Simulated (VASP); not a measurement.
These are PBE GGA, VASP's PBE PAW potentials (set 64) (plane waves; VASP) values and carry that method's errors.

Input for VASP

POSCAR:
```
La
1
    1.9405930000    -3.2402980000     0.0000000000
    1.9405930000     3.2402980000     0.0000000000
    0.0000000000     0.0000000000    12.0553800000
La
4
Direct
  0.0000000000   0.0000000000   0.5000000000
  0.0000000000   0.0000000000   0.0000000000
  0.3333330000   0.6666670000   0.2500000000
  0.6897900000   0.3564560000   0.7500000000
```

**INCAR**
```
# general
SYSTEM  =La
PREC    =Accurate
ENCUT   =400
LREAL   =.FALSE.
LASPH   =.TRUE.
KSPACING=0.4
KGAMMA  =.TRUE.

# electronic loop
EDIFF   =1E-6
NELM    =100
ALGO    =Normal
LMAXMIX =6

# smearing
ISMEAR  =1
SIGMA   =0.1

# functional
GGA     =PE

# ions
ISIF    =2

# output
LWAVE   =.FALSE.
LCHARG  =.FALSE.
```

POTCAR, in this order: La (PBE.64 set). Program: vasp_std.

Gaps are read on the run's mesh, which can miss a band edge.

### Question
What does the run give for the energy per atom (σ→0), band gap (on the k-mesh)?

### Answer

The energy per atom (σ→0) is -4.853 eV/atom and the band gap (on the k-mesh) is none (metal, semimetal or under 0.01 eV).

OSZICAR:
```
...
DAV:   9    -0.194121930272E+02   -0.23676E-02   -0.18410E-02  2400   0.916E-01    0.191E-01
DAV:  10    -0.194132941107E+02   -0.11011E-02   -0.30705E-03  2536   0.391E-01    0.153E-01
DAV:  11    -0.194143784025E+02   -0.10843E-02   -0.32024E-03  2208   0.355E-01    0.505E-02
DAV:  12    -0.194144178543E+02   -0.39452E-04   -0.53597E-04  2624   0.174E-01    0.220E-02
DAV:  13    -0.194144152505E+02    0.26038E-05   -0.50934E-05  2328   0.516E-02    0.128E-02
DAV:  14    -0.194144139131E+02    0.13374E-05   -0.11871E-05  2008   0.312E-02    0.251E-03
DAV:  15    -0.194144134598E+02    0.45331E-06   -0.65248E-07  1168   0.160E-02
   1 F= -.19414413E+02 E0= -.19411801E+02  d E =-.783725E-02
```

The crystal is La in a distorted dhcp structure: the cell is strained away from hexagonal and the fourth atom is moved off its ideal site, which leaves the space group Pm. Neither cell nor atoms were relaxed. The k-mesh is 5×5×2. The run is one of a series of settings (KGAMMA = .TRUE., KSPACING = 0.4, KPOINTS file removed against the base run), some of them coarse on purpose.
